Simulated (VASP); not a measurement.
A run of VASP 6.6.1 is set up as follows.

File POSCAR:

```
TiFeO2
1.0
    0.6953050200     -2.8201402900      0.0000000000
    0.6953050200     -1.3243533000     -2.4898373000
    5.3715733800      2.8201402900      0.0000000000
Fe Ti O
1 1 2
Direct
    0.0000000000      0.0000000000      0.0000000000
    0.0000000000      0.5000000000      0.5000000000
    0.2220000000      0.8890000000      0.3330000000
    0.7780000000      0.1110000000      0.6670000000
```

The input INCAR.step1:

```
ALGO = Normal
EDIFF = 1E-4
ENCUT = 520
GGA = PE
ISMEAR = 1
LASPH = True
LCHARG = False
LREAL = False
LWAVE = True
NBANDS = 24
NELM = 100
PREC = Accurate
SIGMA = 0.093
```

The input INCAR.step2:

```
ALGO = Normal
EDIFF = 1E-6
ENCUT = 520
ISIF = 2
ISMEAR = 1
ISTART = 1
LASPH = True
LCHARG = False
LMIXTAU = True
LREAL = False
LWAVE = False
METAGGA = R2SCAN
NBANDS = 24
NELM = 100
PREC = Accurate
SIGMA = 0.093
```

File KPOINTS:

```
k-points
0
Gamma
  10 10 10
```

Potentials or basis: VASP PAW PBE potentials, release 64 (Fe, Ti_sv, O).

The run is started by

```sh
$ cat potpaw_PBE.64/Fe/POTCAR potpaw_PBE.64/Ti_sv/POTCAR potpaw_PBE.64/O/POTCAR > POTCAR
$ cp INCAR.step1 INCAR
$ mpirun -np 1 vasp_std > vasp.out
$ cp INCAR.step2 INCAR
$ mpirun -np 1 vasp_std > vasp.out
```

(1) What does it give for the largest force?

(2) Predict the pressure.

Results:

(1) 2.102 eV/Å.

(2) 8.7 GPa.

Caveat: the PAW data sets were made with another functional, which shifts forces and pressure a little; the run has no spin polarisation.

The r2SCAN single point behind this (4 atoms in its input) took 7.4 min of wall time on one MPI rank of Intel Xeon Platinum 8488C (Sapphire Rapids). The host was shared with other jobs, which can slow a run.
